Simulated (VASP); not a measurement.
Calculation: PBEsol GGA, VASP's PBE PAW potentials (set 64) (plane waves; VASP 6.6.1).

The input files of a VASP run:

KPOINTS:
```
Automatic mesh
0
Gamma
8 8 4
0 0 0
```

**POSCAR**
```
ZnS
3.7834920
  0.5000000292  -0.8660254434   0.0000000000
  0.5000000292   0.8660254434   0.0000000000
  0.0000000000   0.0000000000   1.6386870297
Zn S
2 2
Direct
  0.6666670000   0.3333330000   0.5001780996
  0.3333330000   0.6666670000   0.0001780996
  0.6666670000   0.3333330000   0.8748219004
  0.3333330000   0.6666670000   0.3748219004
```

### INCAR
```
! general
SYSTEM  =ZnS
PREC    =Accurate
ENCUT   =400   ! plane-wave cut-off (eV)
LREAL   =.FALSE.   ! projection in real space or not
LASPH   =.TRUE.

! electronic loop
EDIFF   =1E-7   ! SCF stop (eV)
NELM    =100   ! most electronic steps
ALGO    =Normal
LMAXMIX =4

! smearing
ISMEAR  =0   ! Gaussian
SIGMA   =0.01   ! width (eV)

! functional
GGA     =PS   ! PBEsol

! ions
ISIF    =2

! output
LWAVE   =.FALSE.
LCHARG  =.FALSE.

! other
LCALCPOL=.TRUE.
DIPOL   =0.123 0.137 0.151
```

POTCAR, in this order: Zn S (PBE.64 set). Program: vasp_std.

The resulting files:

OSZICAR:
```
       N       E                     dE             d eps       ncg     rms          rms(c)
DAV:   1     0.211590861411E+03    0.21159E+03   -0.15132E+04  1320   0.166E+03
DAV:   2     0.254332647478E+01   -0.20905E+03   -0.20392E+03  1410   0.339E+02
DAV:   3    -0.155920198826E+02   -0.18135E+02   -0.18073E+02  1572   0.108E+02
DAV:   4    -0.159722907019E+02   -0.38027E+00   -0.37989E+00  1542   0.162E+01
DAV:   5    -0.159799911937E+02   -0.77005E-02   -0.76998E-02  1586   0.225E+00    0.103E+01
DAV:   6    -0.151488353874E+02    0.83116E+00   -0.21873E+00  1816   0.476E+01    0.783E+00
DAV:   7    -0.151862905613E+02   -0.37455E-01   -0.20144E+00  1362   0.835E+00    0.328E+00
DAV:   8    -0.151639215276E+02    0.22369E-01   -0.10026E-01  1830   0.454E+00    0.107E+00
DAV:   9    -0.151633192758E+02    0.60225E-03   -0.25048E-02  1830   0.269E+00    0.262E-01
DAV:  10    -0.151634342450E+02   -0.11497E-03   -0.12364E-03  1530   0.414E-01    0.192E-01
DAV:  11    -0.151635519032E+02   -0.11766E-03   -0.20070E-04  1528   0.211E-01    0.611E-02
DAV:  12    -0.151635587629E+02   -0.68596E-05   -0.55911E-05  1614   0.933E-02    0.236E-02
DAV:  13    -0.151635597661E+02   -0.10032E-05   -0.37056E-06  1542   0.175E-02    0.121E-02
DAV:  14    -0.151635606883E+02   -0.92217E-06   -0.20114E-06  1756   0.259E-02    0.441E-03
DAV:  15    -0.151635604947E+02    0.19358E-06   -0.55375E-07  1560   0.152E-02    0.195E-03
DAV:  16    -0.151635604897E+02    0.49927E-08   -0.94056E-08   912   0.208E-03
   1 F= -.15163560E+02 E0= -.15163560E+02  d E =-.340962E-30
```

OUTCAR:
```
------------------------ aborting loop because EDIFF is reached ----------------------------------------
  FORCE on cell =-STRESS in cart. coord.  units (eV):
  Direction    XX          YY          ZZ          XY          YZ          ZX
  --------------------------------------------------------------------------------------
  Total       -0.0287534     -0.0287534      0.0263193      0.0000000     -0.0000000      0.0000000
  in kB       -0.5993695     -0.5993695      0.5486300      0.0000000     -0.0000000      0.0000000
  external PRESSURE =      -0.2167030 kB  Pullay stress =       0.0000000 kB
  volume of cell :       76.86
      direct lattice vectors                 reciprocal lattice vectors
     1.891746110 -3.276600337  0.000000000     0.264306081 -0.152597189  0.000000000
     1.891746110  3.276600337  0.000000000     0.264306081  0.152597189  0.000000000
     0.000000000  0.000000000  6.199959267     0.000000000  0.000000000  0.161291382
 POSITION                                       TOTAL-FORCE (eV/Angst)
 -----------------------------------------------------------------------------------
      1.89175     -1.09220      3.10108        -0.000000     -0.000000      0.007071
      1.89175      1.09220      0.00110         0.000000      0.000000      0.007071
      1.89175     -1.09220      5.42386        -0.000000      0.000000     -0.007071
      1.89175      1.09220      2.32388         0.000000      0.000000     -0.007071
 -----------------------------------------------------------------------------------
    total drift:                               -0.000001      0.001194     -0.001585
  FREE ENERGIE OF THE ION-ELECTRON SYSTEM (eV)
  ---------------------------------------------------
  free  energy   TOTEN  =       -15.1635604897 eV

  energy  without entropy=      -15.1635604897  energy(sigma->0) =      -15.16356049

            Ionic dipole moment: p[ion]=(   -17.70674    -1.65141    12.80997 ) |e| Angst

 Total electronic dipole moment: p[elc]=(    -0.00001     0.00001     6.16925 ) |e| Angst
```
(Selected blocks of OUTCAR.)

File OUTCAR:
```
 val. band max:        2.2808848789   @ k =   0.0000   0.0000   0.0000

 cond. band min:       4.4486504078   @ k =   0.0000   0.0000   0.0000


 Fermi energy:         2.3584167325

 k-point     1 :       0.0000    0.0000    0.0000
  band No.  band energies     occupation
      1     -11.0884      2.00000
      2     -10.0877      2.00000
      3      -4.2019      2.00000
      4      -4.1881      2.00000
      5      -4.1881      2.00000
      6      -4.1030      2.00000
      7      -4.1030      2.00000
      8      -3.7197      2.00000
      9      -3.7197      2.00000
     10      -3.6355      2.00000
     11      -3.6355      2.00000
     12      -3.4921      2.00000
     13      -3.2651      2.00000
     14       1.3397      2.00000
     15       1.3398      2.00000
     16       2.2015      2.00000
     17       2.2809      2.00000
     18       2.2809      2.00000
     19       4.4487      0.00000
     20       5.2944      0.00000
     21       8.4788      0.00000
     22       8.4788      0.00000

 k-point     2 :       0.1250    0.0000    0.0000
  band No.  band energies     occupation
      1     -10.9776      2.00000
      2     -10.0258      2.00000
      3      -4.2028      2.00000
      4      -4.1760      2.00000
      5      -4.1665      2.00000
      6      -4.0923      2.00000
      7      -4.0712      2.00000
      8      -3.7355      2.00000
      9      -3.7204      2.00000
     10      -3.7060      2.00000
     11      -3.6303      2.00000
     12      -3.4289      2.00000
     13      -3.1119      2.00000
     14       0.5236      2.00000
     15       1.0865      2.00000
     16       1.3836      2.00000
     17       2.0565      2.00000
     18       2.1429      2.00000
     19       5.2479      0.00000
     20       6.0030      0.00000
     21       8.0459      0.00000
     22       8.7833      0.00000

 k-point     3 :       0.2500    0.0000    0.0000
  band No.  band energies     occupation
      1     -10.6794      2.00000
...
```

The compound is ZnS in the wurtzite structure, the high-temperature form. It was relaxed first.
